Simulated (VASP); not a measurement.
Here is the system:

```
CELL_PARAMETERS angstrom
      0.00000     1.78350     1.78350
      1.78350     0.00000     1.78350
      1.78350     1.78350     0.00000
ATOMIC_POSITIONS crystal
  C  0.98038 0.01962 0.04766
  C  0.25000 0.25000 0.25000
```

The numbers are results of PBE GGA, VASP's PBE PAW potentials (set 64) (plane waves; VASP), not measurements. Run with 520 eV cut-off, 10×10×10 Γ-centred mesh, Gaussian smearing of 0.050 eV, potentials C.

**Question.** The ions, cell shape and volume are relaxed. What does this cell relax into?

**Answer.** 
```
CELL_PARAMETERS angstrom
      0.00007     1.78679     1.78682
      1.78657     0.00012     1.78678
      1.78659     1.78677     0.00010
ATOMIC_POSITIONS crystal
  C  0.99016 0.00980 0.02386
  C  0.24021 0.25983 0.27380
```
Space group Fd-3m (227), at a tolerance of 0.03 Å.

**Question.** How do energy and volume change from the first to the last step?

**Answer.** The energy (σ→0) changes by -155.4 meV/atom and the volume by +0.5 %, in 10 ionic steps.

The compound is C in the diamond structure. In the starting cell atoms are displaced from their ideal sites. This run relaxes it.
